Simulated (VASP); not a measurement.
# AlCd3 (P-3m1) in VASP: further runs

AlCd3 is run at these levels: PBE+D4, pbe exchange, lda correlation; tasks: single point.

All numbers are computed with VASP 6.6.1; they aren't measurements. Logs are shortened: lines on timing, memory, paths and dates and some standing lists are left out, and cuts for length are marked.

### Step 1. The cell of the first run

The structure is trigonal, space group P-3m1 (No. 164). Conventional cell: a = 3.668 Å, b = 3.668 Å, c = 7.521 Å, α = 90.00°, β = 90.00°, γ = 120.00°. Within 3.5 Å of Al (site symmetry -3m) lie 6 Cd at 2.66 Å. Within 3.5 Å of Cd (site symmetry 3m) lie 3 Al at 2.66 Å and 3 Cd at 3.02 Å. Cd (site symmetry -3m) has 12 Cd at 3.02 to 3.67 Å and 2 Al at 3.76 Å within 4.0 Å.

### Step 2. Single point, PBE+D4

File INCAR:

```
  ALGO = Normal
  EDIFF = 1E-6
  ENCUT = 500
  GGA = PE
  GGA_COMPAT = False
  ISIF = 2
  ISMEAR = 1
  IVDW = 13
  LASPH = True
  LCHARG = False
  LREAL = False
  LWAVE = False
  NBANDS = 28
  NELM = 120
  PREC = Accurate
  SIGMA = 0.01
```

File KPOINTS:

```
k-points
0
Gamma
  8 8 4
```

File POSCAR:

```
AlCd3
1.0
    3.6677643900      0.0000000000      0.0000000000
   -1.8338821950      3.1763771368      0.0000000000
    0.0000000000      0.0000000000      7.5213529800
Al Cd
1 3
Direct
    0.0000000000      0.0000000000      0.0000000000
    0.3333333333      0.6666666667      0.2129677300
    0.6666666667      0.3333333333      0.7870322700
    0.0000000000      0.0000000000      0.5000000000
```

Potentials or basis: VASP PAW PBE potentials, release 64 (Al, Cd).

Launch:

```bash
cat potpaw_PBE.64/Al/POTCAR potpaw_PBE.64/Cd/POTCAR > POTCAR
mpirun -np 1 vasp_std > vasp.out
```

OUTCAR:

```text
EDIFF = 1E-6
   ENCUT = 500
   GGA = PE
   ISIF = 2
   ISMEAR = 1
   IVDW = 13
   LASPH = True
   LREAL = False
   NELM = 120
   PREC = Accurate

 ion  position               nearest neighbor table
   1  0.000  0.000  0.000-   2 2.66   3 2.66   2 2.66   3 2.66   3 2.66   2 2.66
   2  0.333  0.667  0.213-   1 2.66   1 2.66   1 2.66   4 3.02   4 3.02   4 3.02
   3  0.667  0.333  0.787-   1 2.66   1 2.66   1 2.66   4 3.02   4 3.02   4 3.02
   4  0.000  0.000  0.500-   2 3.02   3 3.02   2 3.02   3 3.02   3 3.02   2 3.02

  LATTYP: Found a hexagonal cell.
 ALAT       =     3.6677643900
 C/A-ratio  =     2.0506641595

  Lattice vectors:

 A1 = (   3.6677643900,   0.0000000000,   0.0000000000)
 A2 = (  -1.8338821950,   3.1763771368,   0.0000000000)
 A3 = (   0.0000000000,   0.0000000000,   7.5213529800)

Analysis of symmetry for initial positions (statically):
=====================================================================
 Subroutine PRICEL returns:
 Original cell was already a primitive cell.

 Routine SETGRP: Setting up the symmetry group for a
 hexagonal supercell.

 Subroutine GETGRP returns: Found 12 space group operations
 (whereof 12 operations were pure point group operations)
 out of a pool of 24 trial point group operations.

The static configuration has the point symmetry D_3d.

Analysis of symmetry for dynamics (positions and initial velocities):
=====================================================================
 Subroutine PRICEL returns:
 Original cell was already a primitive cell.

 Routine SETGRP: Setting up the symmetry group for a
 hexagonal supercell.

 Subroutine GETGRP returns: Found 12 space group operations
 (whereof 12 operations were pure point group operations)
 out of a pool of 24 trial point group operations.

The dynamic configuration has the point symmetry D_3d.

 Subroutine INISYM returns: Found 12 space group operations
 (whereof 12 operations are pure point group operations),
 and found     1 'primitive' translations

----------------------------------------------------------------------------------------

                                     Primitive cell

  volume of cell :      87.6253

  direct lattice vectors                    reciprocal lattice vectors
     3.667764390  0.000000000  0.000000000     0.272645648  0.157412038  0.000000000
    -1.833882195  3.176377137  0.000000000     0.000000000  0.314824077  0.000000000
     0.000000000  0.000000000  7.521352980     0.000000000  0.000000000  0.132954803

  length of vectors
     3.667764390  3.667764390  7.521352980     0.314824077  0.314824077  0.132954803

  position of ions in fractional coordinates (direct lattice)
     0.000000000  0.000000000  0.000000000
     0.333333333  0.666666667  0.212967730
     0.666666667  0.333333333  0.787032270
     0.000000000  0.000000000  0.500000000

  ion indices of the primitive-cell ions
   primitive index   ion index
                 1           1
                 2           2
                 3           3
                 4           4

----------------------------------------------------------------------------------------

 KPOINTS: k-points

Automatic generation of k-mesh.
 Grid dimensions read from file:
 generate k-points for:    8    8    4

 Generating k-lattice:

  Cartesian coordinates                     Fractional coordinates (reciprocal lattice)
     0.034080706  0.019676505  0.000000000     0.125000000  0.000000000  0.000000000
     0.000000000  0.039353010  0.000000000     0.000000000  0.125000000  0.000000000
     0.000000000  0.000000000  0.033238701     0.000000000  0.000000000  0.250000000

  Length of vectors
     0.039353010  0.039353010  0.033238701

  Shift w.r.t. Gamma in fractional coordinates (k-lattice)
     0.000000000  0.000000000  0.000000000

 Subroutine IBZKPT returns following result:
 ===========================================

 Found     35 irreducible k-points:

 Following reciprocal coordinates:
            Coordinates               Weight
  0.000000  0.000000  0.000000      1.000000
  0.125000 -0.000000  0.000000      6.000000
  0.250000 -0.000000  0.000000      6.000000
  0.375000  0.000000  0.000000      6.000000
  0.500000 -0.000000  0.000000      3.000000
  0.125000  0.125000  0.000000      6.000000
[... 16 lines left out ...]
 -0.125000  0.500000  0.250000     12.000000
  0.250000  0.250000  0.250000     12.000000
 [... further k-points ...]
   k-points           NKPTS =     35   k-points in BZ     NKDIM =     35   number of bands    NBANDS=     28
   number of dos      NEDOS =    301   number of ions     NIONS =      4
   total plane-waves  NPLWV =  43904
   dimension x,y,z NGX =    28 NGY =   28 NGZ =   56
   dimension x,y,z NGXF=    56 NGYF=   56 NGZF=  112
   ions per type =               1   3
   NGX,Y,Z   is equivalent  to a cutoff of  12.69, 12.69, 12.38 a.u.
   NGXF,Y,Z  is equivalent  to a cutoff of  25.38, 25.38, 24.76 a.u.
 SYSTEM =  unknown system
   PREC   = accura    normal or accurate (medium, high low for compatibility)
   ISTART =      0    job   : 0-new  1-cont  2-samecut
   ICHARG =      2    charge: 1-file 2-atom 10-const
   ISPIN  =      1    spin polarized calculation?
   LNONCOLLINEAR =      F non collinear calculations
   LSORBIT =      F    spin-orbit coupling
   LASPH  =      T    aspherical Exc in radial PAW
   ENCUT  =  500.0 eV  36.75 Ry    6.06 a.u.   6.69  6.69 13.71*2*pi/ulx,y,z
   NELM   =    120;   NELMIN=  2; NELMDL= -5     # of ELM steps
   EDIFF  = 0.1E-05   stopping-criterion for ELM
   LREAL  =      F    real-space projection
   EDIFFG = 0.1E-04   stopping-criterion for IOM
   NSW    =      0    number of steps for IOM
   IBRION =     -1    ionic relax: 0-MD 1-quasi-New 2-CG
   NFREE  =      0    steps in history (QN), initial steepest desc. (CG)
   ISIF   =      2    stress and relaxation
   ISYM   =      2    0-nonsym 1-usesym 2-fastsym
   POTIM  = 0.5000    time-step for ionic-motion
   TEBEG  =    0.0;   TEEND  =   0.0 temperature during run
   PSTRESS=    0.0 pullay stress
   NELECT =      39.0000    total number of electrons
   NUPDOWN=      -1.0000    fix difference up-down
   EMIN   =  10.00;   EMAX   =-10.00  energy-range for DOS
   EFERMI =   0.00;   METHOD = LEGACY
   ISMEAR =     1;   SIGMA  =   0.01  broadening in eV -4-tet -1-fermi 0-gaus
   EFERMI_NEDOS =   21; number of points for ismear=-14 and -15
   IALGO  =     38    algorithm
   IMIX   =      4    mixing-type and parameters
     AMIX     =   0.40;   BMIX     =  1.00
     AMIX_MAG =   1.60;   BMIX_MAG =  1.00
  volume/ion in A,a.u.               =      21.91       147.83
  Fermi-wavevector in a.u.,A,eV,Ry     =   1.249932  2.362030 21.256806  1.562331
  Thomas-Fermi vector in A             =   2.383950
   LORBIT       =      0    0 simple, 1 ext, 2 COOP (PROOUT), +10 PAW based schemes
   GGA     = PE    functional components
   LHFCALC =     F    Hartree Fock is set to
   AEXX    =    0.0000 exact exchange contribution
   IVDW    =    13    specifies the selected vdW correction
   LEPSILON=     F    determine dielectric tensor
   LRPA    =     F    only Hartree local field effects (RPA)
 non-spin polarized calculation
 Methfessel and Paxton  Order N= 1 SIGMA  =   0.01
  energy-cutoff  :      500.00
  volume of cell :       87.63
 maximum number of plane-waves:      2260
 NGX is ok and might be reduce to    28
   NGX = 13   NGY = 13   NGZ = 27

 number of electron      38.9999996 magnetization

 Free energy of the ion-electron system (eV)
  ---------------------------------------------------
  ext. energy  EPLUGINS =         0.00000000
  ---------------------------------------------------
  free energy    TOTEN  =        -4.77461731 eV

  energy without entropy =       -4.77450964  energy(sigma->0) =       -4.77458142

 E-fermi :   3.4917     XC(G=0): -10.4315

 val. band max:        3.4892135269   @ k =   0.3750   0.1250   0.5000
 cond. band min:       3.4984344256   @ k =   0.3750   0.1250   0.2500
 fundamental gap:      0.0092208987
 Fermi energy:         3.4917108032

 k-point     1 :       0.0000    0.0000    0.0000
  band No.  band energies     occupation
      1      -6.0580      2.00000
      2      -6.0185      2.00000
      3      -6.0185      2.00000
      4      -5.9344      2.00000
      5      -5.8861      2.00000
      6      -5.8564      2.00000
[... 20 lines left out ...]
     27      11.8366      0.00000
     28      12.7512      0.00000

 k-point     2 :       0.1250   -0.0000    0.0000
  band No.  band energies     occupation
      1      -6.0711      2.00000
      2      -6.0170      2.00000
      3      -6.0041      2.00000
      4      -5.9534      2.00000
      5      -5.8682      2.00000
      6      -5.8505      2.00000
[... 20 lines left out ...]
     27      11.2155      0.00000
     28      12.0680      0.00000

 k-point     3 :       0.2500   -0.0000    0.0000
  band No.  band energies     occupation
      1      -6.1896      2.00000
      2      -6.0401      2.00000
      3      -5.9763      2.00000
      4      -5.9540      2.00000
      5      -5.9017      2.00000
      6      -5.8016      2.00000
[... 20 lines left out ...]
     27      10.2410      0.00000
     28      11.8914      0.00000

 k-point     4 :       0.3750    0.0000    0.0000
  band No.  band energies     occupation
      1      -6.3113      2.00000
      2      -6.1092      2.00000
      3      -5.9559      2.00000
      4      -5.9474      2.00000
      5      -5.9410      2.00000
      6      -5.8215      2.00000
[... 578 lines left out ...]
     27       9.7780      0.00000
     28      12.2629      0.00000

 k-point    23 :      -0.1250    0.5000    0.2500
  band No.  band energies     occupation
      1      -6.2855      2.00000
      2      -6.0780      2.00000
      3      -6.0547      2.00000
      4      -5.9662      2.00000
      5      -5.8927      2.00000
      6      -5.8466      2.00000
[... 20 lines left out ...]
     27       9.7379      0.00000
     28      12.0128      0.00000

 k-point    24 :       0.2500    0.2500    0.2500
  band No.  band energies     occupation
      1      -6.2401      2.00000
      2      -6.0845      2.00000
      3      -6.0111      2.00000
      4      -5.9673      2.00000
      5      -5.8716      2.00000
      6      -5.8278      2.00000
[... 20 lines left out ...]
     27      10.9970      0.00000
     28      12.1262      0.00000

 [... further k-points ...]

------------------------ aborting loop because EDIFF is reached ----------------------------------------

  DFT-D4 for vdW energy calculation

  Edisp (eV):   -1.47252

  FORCE on cell =-STRESS in cart. coord.  units (eV):
  Direction    XX          YY          ZZ          XY          YZ          ZX
  --------------------------------------------------------------------------------------
  -------------------------------------------------------------------------------------
  Total       1.52374     1.52374     3.71898     0.00000     0.00000     0.00000
  in kB      27.86073    27.86073    67.99947     0.00000     0.00000     0.00000
  external pressure =       41.24 kB  Pullay stress =        0.00 kB

 VOLUME and BASIS-vectors are now :
 -----------------------------------------------------------------------------
  energy-cutoff  :      500.00
  volume of cell :       87.63
      direct lattice vectors                 reciprocal lattice vectors
     3.667764390  0.000000000  0.000000000     0.272645648  0.157412038  0.000000000
    -1.833882195  3.176377137  0.000000000     0.000000000  0.314824077  0.000000000
     0.000000000  0.000000000  7.521352980     0.000000000  0.000000000  0.132954803

 POSITION                                       TOTAL-FORCE (eV/Angst)
 -----------------------------------------------------------------------------------
      0.00000      0.00000      0.00000        -0.000000      0.000000      0.000000
     -0.00000      2.11758      1.60181         0.000000     -0.000000      1.123534
      1.83388      1.05879      5.91955        -0.000000      0.000000     -1.123534
      0.00000      0.00000      3.76068        -0.000000      0.000000      0.000000
 -----------------------------------------------------------------------------------
    total drift:                               -0.000000      0.000000      0.000000

  FREE ENERGIE OF THE ION-ELECTRON SYSTEM (eV)
  ---------------------------------------------------
  free  energy   TOTEN  =        -6.2471409476 eV

  energy  without entropy=       -6.2470332828  energy(sigma->0) =       -6.24710506
```

Run time: 51 s. Hardware: 1 thread of Intel Xeon Platinum 8259CL at 2.50GHz (Skylake/Cascade Lake), shared host; peak memory 0.23 GiB.

Results:

```yaml
Free_energy: -6.2471 eV
Pressure: 4.1 GPa
Largest_force: 1.124 eV/Å
Band_gap_on_the_k_mesh: zero (an odd number of electrons rules out a gap without spin polarisation)
Dispersion_energy_per_atom: -0.368 eV
```

Forces on the atoms (eV/Å):
```
Al   0.000  0.000  0.000
Cd   0.000  0.000  1.124
Cd   0.000  0.000 -1.124
Cd   0.000  0.000  0.000
```

Levels at points of the mesh, in eV from the Fermi level:
| k point | band 16 | band 17 | band 18 | band 19 | band 20 | band 21 | band 22 | band 23 |
| --- | --- | --- | --- | --- | --- | --- | --- | --- |
| (0.00, 0.00, 0.00) | -8.47 | -5.95 | -5.86 | 1.48 | 4.28 | 4.55 | 4.55 | 6.02 |
| (0.50, 0.00, 0.00) | -5.30 | -4.83 | -2.37 | -1.54 | -1.49 | -1.18 | 1.40 | 4.29 |
| (0.00, 0.00, 0.50) | -8.43 | -7.60 | -2.37 | -2.23 | 4.62 | 4.62 | 5.85 | 5.85 |
| (0.50, 0.00, 0.50) | -5.11 | -4.53 | -3.54 | -3.12 | 1.00 | 1.29 | 1.74 | 2.45 |

Caveat: the cell stands under pressure; forces of over 1 eV/Å act on the atoms, so gaps and moduli don't describe the material at rest.

### Step 3. Single point, pbe exchange, lda correlation

File INCAR:

```
PREC = Accurate ; ENCUT = 500
EDIFF = 1E-6 ; ISMEAR = -5
SIGMA = 0.05 ; LREAL = F
LASPH = T ; NELM = 120
ALGO = Normal ; ISIF = 2
LWAVE = F ; LCHARG = F
GGA = LIBXC ; LIBXC1 = GGA_X_PBE
LIBXC2 = LDA_C_PW ; NBANDS = 28
GGA_COMPAT = F
```

File KPOINTS:

```
regular mesh
0
Gamma
  8 8 4
```

File POSCAR:

```
AlCd3
1.0
    3.6677643900      0.0000000000      0.0000000000
   -1.8338822000      3.1763771400      0.0000000000
    0.0000000000      0.0000000000      7.5213529800
Al Cd
1 3
Direct
    0.0000000000      0.0000000000      0.0000000000
    0.3333333300      0.6666666700      0.2129677300
    0.6666666700      0.3333333300      0.7870322700
    0.0000000000      0.0000000000      0.5000000000
```

Potentials or basis: VASP PAW PBE potentials, release 64 (Al, Cd).

Launch:

```bash
cat potpaw_PBE.64/Al/POTCAR potpaw_PBE.64/Cd/POTCAR > POTCAR
mpirun -np 1 vasp_std > vasp.out
```

It took 57 s on 1 thread of Intel Xeon Platinum 8259CL at 2.50GHz (Skylake/Cascade Lake), shared host; peak memory 0.23 GiB.

Results (log left out):

| Property | Result |
| --- | --- |
| Free energy | -1.0039 eV |
| Pressure | 13.1 GPa |
| Largest force | 1.029 eV/Å |
| Band gap on the k mesh | zero (an odd number of electrons rules out a gap without spin polarisation) |

Forces on the atoms (eV/Å):
```
Al   0.000  0.000  0.000
Cd   0.000  0.000  1.029
Cd   0.000  0.000 -1.029
Cd   0.000  0.000  0.000
```

Stress tensor (GPa, compression positive):
```
11.85  0.00  0.00
 0.00 11.85  0.00
 0.00  0.00 15.53
```

Levels at points of the mesh, in eV from the Fermi level:
| k point | band 16 | band 17 | band 18 | band 19 | band 20 | band 21 | band 22 | band 23 |
| --- | --- | --- | --- | --- | --- | --- | --- | --- |
| (0.00, 0.00, 0.00) | -8.70 | -5.89 | -5.80 | 1.53 | 4.30 | 4.52 | 4.52 | 6.07 |
| (0.50, 0.00, 0.00) | -5.29 | -4.76 | -2.24 | -1.58 | -1.39 | -1.18 | 1.45 | 4.49 |
| (0.00, 0.00, 0.50) | -8.66 | -7.54 | -2.27 | -2.23 | 4.58 | 4.58 | 5.88 | 5.88 |
| (0.50, 0.00, 0.50) | -5.08 | -4.45 | -3.51 | -3.04 | 0.99 | 1.38 | 1.78 | 2.47 |

Caveat: the cell stands under pressure; the PAW data sets were made with another functional, which shifts forces and pressure a little; tetrahedron occupations give inexact forces and stress in metals.
